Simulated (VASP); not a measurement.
# CsNi: a set of VASP runs, part 4 of 4

Several runs on CsNi, each with its own level, job or cell. The cell is generated by rule, not measured, and may not be a known phase. Left out of this account: 1 further run (self-consistent run: it ended without a result to show).

VASP 6.6.1, plane waves and PAW; the level of theory is named at each step.

So far, pressure (GPa): step 2 (rough relaxation of the start cell, PBE) -0.200; step 3 (reference run, PBE) -0.566; step 5 (a single point (r2SCAN + D3(BJ) + SOC)) -2.41.

**6. Total energy, forces and stress (PBEsol + D3 + SOC, through ASE) (continued)**

Level of this step: PBEsol with D3, spin-orbit coupling, spin-polarised from a ferromagnetic start; plane waves and PAW (Cs_sv, Ni); invented cell (VASP).

From OUTCAR (step 6):

```text
   NELECT =      19.0000    total number of electrons

 E-fermi :   3.3471

 k-point     1 :       0.0000    0.0000    0.0000
  band No.  band energies     occupation
    ...
     16       2.9973      1.00000
     17       3.0460      1.00000
     18       3.0673      1.00000
     19       3.1311      1.00000
     20       3.1642      1.00000
     21       4.5609      0.00000
     22       4.5729      0.00000
     23       7.4231      0.00000
     24       7.4837      0.00000
     25       7.4905      0.00000
    ...

 Edisp (eV)   -0.53494

  Total      -1.46131    -1.46113    -2.08885     0.00600    -0.00018    -0.00013
  in kB     -38.67145   -38.66662   -55.27839     0.15870    -0.00483    -0.00339
  external pressure =      -44.21 kB  Pullay stress =        0.00 kB

 POSITION                                       TOTAL-FORCE (eV/Angst)
 -----------------------------------------------------------------------------------
      0.00000      0.00000      2.88538        -0.000000      0.000000      0.000000
      0.00000      0.00000      0.00000         0.000000     -0.000000     -0.000000
 -----------------------------------------------------------------------------------
    total drift:                                0.000001      0.000000     -0.000001

  FREE ENERGIE OF THE ION-ELECTRON SYSTEM (eV)
  ---------------------------------------------------
  free  energy   TOTEN  =        -4.8800835599 eV

  energy  without entropy=       -4.8799339677  energy(sigma->0) =       -4.88000876

 orbital moment (x)

 # of ion     p       d       tot
 ----------------------------------------
  1         0.000   0.000   0.000
  2        -0.000   0.012   0.012
 ----------------------------------------
            0.000   0.012   0.012

 orbital moment (y)

 orbital moment (z)

 # of ion     p       d       tot
 ----------------------------------------
  1         0.000  -0.000   0.000
  2         0.000   0.017   0.017
 ----------------------------------------
            0.000   0.017   0.017

 Spin-Orbit-Coupling matrix elements
 Ion:    1  E_soc:     -0.3408028
 Ion:    2  E_soc:     -0.0219194

 magnetization (x)
# of ion       s       p       d       tot
------------------------------------------
    1       -0.000  -0.000  -0.005  -0.005
    2       -0.002  -0.004   0.081   0.075
--------------------------------------------------
tot         -0.003  -0.004   0.076   0.070

 magnetization (y)
# of ion       s       p       d       tot
------------------------------------------
    1       -0.000  -0.000  -0.005  -0.005
    2       -0.002  -0.003   0.079   0.074
--------------------------------------------------
tot         -0.003  -0.004   0.075   0.068

 magnetization (z)
# of ion       s       p       d       tot
------------------------------------------
    1       -0.000  -0.000  -0.003  -0.004
    2       -0.003  -0.002   0.083   0.079
--------------------------------------------------
tot         -0.003  -0.002   0.081   0.076

[... 4 parts as in an earlier step ...]

[... 10 further parts left out ...]
```

At this level the cell is under a tension of 4.4 GPa, so at these settings it is away from equilibrium.

This step gave:

```
SCF cycles                                        : 17
free energy (TOTEN)                               : -4.880 eV
energy at zero smearing                           : -4.880 eV
Fermi energy                                      : 3.347 eV
pressure                                          : -4.421 GPa
moment of the cell, from the last line of the log : 0.03452, 0.03350, 0.05507 μB
```

Spin moment in the PAW sphere by atom:

| atom | x (μB) | y (μB) | z (μB) | size |
| --- | --- | --- | --- | --- |
| Cs1 | -0.005 | -0.005 | -0.004 | 0.008 |
| Ni2 | 0.075 | 0.074 | 0.079 | 0.132 |

Orbital moment by atom:

| atom | x (μB) | y (μB) | z (μB) | size |
| --- | --- | --- | --- | --- |
| Cs1 | 0.0000 | 0.0000 | 0.0000 | 0.0000 |
| Ni2 | 0.0120 | 0.0120 | 0.0170 | 0.0240 |

On-site spin-orbit energy by atom:

| atom | on-site spin-orbit energy (eV) |
| --- | --- |
| Cs1 | -0.341 |
| Ni2 | -0.022 |

The pressure is -4.42 GPa and the largest force 0.000 eV/Å, so the cell is not at a minimum at these settings.

**7. Relaxing cell and atoms (revTPSS + D4 + SOC, through ASE), changed input**

This step: revTPSS with D4, spin-orbit coupling, spin-polarised from a ferromagnetic start; plane waves and PAW (Cs_sv, Ni); invented cell (VASP 6.6.1).

Properties are meant for the cell that this level of theory prefers, so cell and atoms are relaxed first (ISIF = 3) until forces and stress are small; EDIFFG sets the threshold. Some settings are moved from the usual, to see what they do.

Input file run.py:

```python
import numpy as np
from ase.calculators.vasp import Vasp
from ase.io import read

atoms = read('CsNi.cif')

calc = Vasp(
    xc='revtpss',
    pp='PBE',
    prec='Accurate',
    encut=600,
    ediff=1e-06,
    nelm=100,
    ismear=-1,
    sigma=0.1,
    lreal=False,
    algo='Normal',
    ivdw=13,
    vdw_s6=1.0,
    vdw_s8=1.53089454,
    vdw_a1=0.44880597,
    vdw_a2=4.64042317,
    lasph=True,
    lnoncollinear=True,
    nbands=30,
    gga_compat=False,
    lsorbit=True,
    lorbmom=True,
    isym=-1,
    lmaxmix=4,
    lorbit=11,
    lwave=False,
    lcharg=False,
    ibrion=2,
    nsw=60,
    isif=3,
    ediffg=-0.01,
    pp_version='64',
    setups={'Cs': '_sv', 'Ni': ''},
    kpts=(6, 6, 3),
    gamma=True,
    txt='vasp.out',
    custom={'MAGMOM': '0 0 0 0.577 0.577 0.577'},
)
atoms.calc = calc

print("energy (eV):", round(atoms.get_potential_energy(), 6))
print("Fermi level (eV):", round(calc.get_fermi_level(), 4))
print("forces (eV/A):")
print(np.round(atoms.get_forces(), 4))
print("stress (GPa, Voigt, tension positive):", np.round(atoms.get_stress() * 160.21766, 3))
print("cell (A, degrees):", np.round(atoms.cell.cellpar(), 4))
print("volume (A^3):", round(atoms.get_volume(), 4))
print("positions:")
print(np.round(atoms.get_scaled_positions(), 5))
```

Input file CsNi.cif:

```cif
data_CsNi
_cell_length_a 3.48056185
_cell_length_b 3.48056185
_cell_length_c 5.77075652
_cell_angle_alpha 90.00000000
_cell_angle_beta 90.00000000
_cell_angle_gamma 119.99999999
_space_group_name_H-M_alt 'P1'
_space_group_name_Hall 'P 1'
_space_group_IT_number 1
loop_
_space_group_symop_operation_xyz
'x,y,z'
loop_
_atom_site_label
_atom_site_type_symbol
_atom_site_symmetry_multiplicity
_atom_site_Wyckoff_symbol
_atom_site_fract_x
_atom_site_fract_y
_atom_site_fract_z
_atom_site_occupancy
Cs1 Cs 1 a 0.0000000000 0.0000000000 0.5000000000 1
Ni1 Ni 1 a 0.0000000000 0.0000000000 0.0000000000 1
```

PAW data sets: Cs_sv and Ni (PBE family, release 64).

Run with:

```bash
$ export ASE_VASP_COMMAND="mpirun -np 1 vasp_ncl"
$ python run.py
```

Run time: 11 min. Hardware: 1 MPI rank of Intel Xeon Platinum 8488C (Sapphire Rapids), shared host.

The INCAR that ASE wrote:

```
ENCUT = 600.000000
SIGMA = 0.100000
VDW_S6 = 1.000000
VDW_S8 = 1.530895
VDW_A1 = 0.448806
VDW_A2 = 4.640423
EDIFF = 1.00e-06
EDIFFG = -1.00e-02
ALGO = Normal
METAGGA = RTPSS
PREC = Accurate
IBRION = 2
ISIF = 3
ISMEAR = -1
ISYM = -1
LMAXMIX = 4
LORBIT = 11
NBANDS = 30
NELM = 100
NSW = 60
IVDW = 13
LASPH = .TRUE.
LCHARG = .FALSE.
LWAVE = .FALSE.
LSORBIT = .TRUE.
LNONCOLLINEAR = .TRUE.
GGA_COMPAT = .FALSE.
LORBMOM = .TRUE.
LREAL = .FALSE.
MAGMOM = 0 0 0 0.577 0.577 0.577  # <Custom ASE key>
```

The KPOINTS that ASE wrote:

```
KPOINTS created by Atomic Simulation Environment
0
Gamma
6 6 3
0 0 0
```

vasp.out:

```text

```

The run was cut off at its time limit.

**8. Results**

- pressure (PBE, 7×7×4 mesh, ferromagnetic start): -0.566 GPa (xx, yy, zz: 0.00, 0.00, -1.70)
- moment of the cell (PBE, 7×7×4 mesh, ferromagnetic start): 0.519 μB
- largest site moment (PBE, 7×7×4 mesh, ferromagnetic start): 0.542 μB on Ni2
- pressure (r2SCAN + D3(BJ) + SOC, 6×6×3 mesh, ferromagnetic start): -2.41 GPa (xx, yy, zz: -2.13, -2.13, -2.96)
- largest site moment (r2SCAN + D3(BJ) + SOC, 6×6×3 mesh, ferromagnetic start): 0.332 μB on Ni2
- pressure (PBEsol + D3 + SOC, 6×6×3 mesh, ferromagnetic start): -4.42 GPa (xx, yy, zz: -3.87, -3.87, -5.53)
- largest site moment (PBEsol + D3 + SOC, 6×6×3 mesh, ferromagnetic start): 0.132 μB on Ni2

Total energies from different functionals or data sets have different zeros and can't be compared. A single point (r2SCAN + D3(BJ) + SOC): Of the orbital moment by atom, the largest in size is 0.0698 μB, on Ni2. A single point (r2SCAN + D3(BJ) + SOC): Of the on-site spin-orbit energy by atom, the largest in size is -0.318 eV, on Cs1; means by element: Cs -0.318, Ni -0.020. Total energy, forces and stress (PBEsol + D3 + SOC, through ASE): Of the spin moment in the PAW sphere by atom, the largest in size is 0.132 μB, on Ni2. Total energy, forces and stress (PBEsol + D3 + SOC, through ASE): Of the orbital moment by atom, the largest in size is 0.0240 μB, on Ni2. Total energy, forces and stress (PBEsol + D3 + SOC, through ASE): Of the on-site spin-orbit energy by atom, the largest in size is -0.341 eV, on Cs1; means by element: Cs -0.341, Ni -0.022. The k-sampling is coarse for a metal, so the Fermi level, moments, pressures and the shape of the cell carry errors. Only the typed magnetic starts were tried, so the magnetic ground state may differ and with it the other results. No search among competing phases was made. All values are for a static lattice at zero temperature.

[Lines on the potential files, build, host, timing and source positions are cut from VASP's logs without a mark.]

[Logs are printed without paths, hosts, clocks, repeated set-up lines and the standing remarks that a program may print on its own settings, such as how far it seeks lower states.]

[Hosts, paths, dates, database ids (printed as entryN), source tags and the programs' standing remarks are cut or masked in the printed files.]

[A measured line is paired with the nearest computed mode of its activity, which favours agreement.]

[In band tables of VASP the shares of atoms and orbitals are scaled to a sum of 1 inside the atoms' spheres.]
